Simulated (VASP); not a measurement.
VASP runs on La2O3 (space group P-3m1) share one base input (PBE GGA, plane waves, VASP's PBE PAW potentials (set 64)) and change the settings named in each case.

File KPOINTS:
```
Automatic mesh
0
Gamma
7 7 4
0 0 0
```

INCAR:
```
# general
SYSTEM =La2O3
PREC   =Accurate
ENCUT  =400
LREAL  =F
LASPH  =T

# electronic loop
EDIFF  =1E-6
NELM   =100
ALGO   =Normal
LMAXMIX=6

# smearing
ISMEAR =0
SIGMA  =0.01

# functional
GGA    =PE

# ions
ISIF   =2

# output
LWAVE  =F
LCHARG =F
```

File POSCAR:
```
La2O3
1
    3.9590820000     0.0000000000     0.0000000000
   -1.9795410000     3.4286650000     0.0000000000
    0.0000000000     0.0000000000     6.1559560000
La O
2 3
Direct
  0.6666670000   0.3333330000   0.7537600000
  0.3333330000   0.6666670000   0.2462400000
  0.6666670000   0.3333330000   0.3541100000
  0.3333330000   0.6666670000   0.6458900000
  0.0000000000   0.0000000000   0.0000000000
```

POTCAR, in this order: La O (PBE.64 set). Program: vasp_std.

| change | E(σ→0) (eV/atom) | pressure (GPa) | largest force (eV/Å) |
|---|---|---|---|
| base run | -8.3747 | -4.74 | 0.158 |
| GGA = PS | -8.7372 | -9.48 | 0.262 |
| GGA_COMPAT = .FALSE., LNONCOLLINEAR = .TRUE., LSORBIT = .TRUE., MAGMOM = 0.0 0.0 0.0 0.0 0.0 0.0 0.0 0.0 0.0 0.0 0.0 0.0 0.0 0.0 0.0, program vasp_ncl | -8.4895 | -4.77 | 0.160 |
| KPOINTS 4×4×2 Γ-centred mesh | -8.3738 | -4.75 | 0.166 |
 Energies of different potentials or functionals have different zeros. At this cut-off the stress carries a Pulay error, which pulls relaxed volumes low.

The structure comes from a computed database's La2O3 entry; how it stands against other phases isn't given here. The cell was not relaxed at this level, forces remain on its atoms, and it may have been scaled.
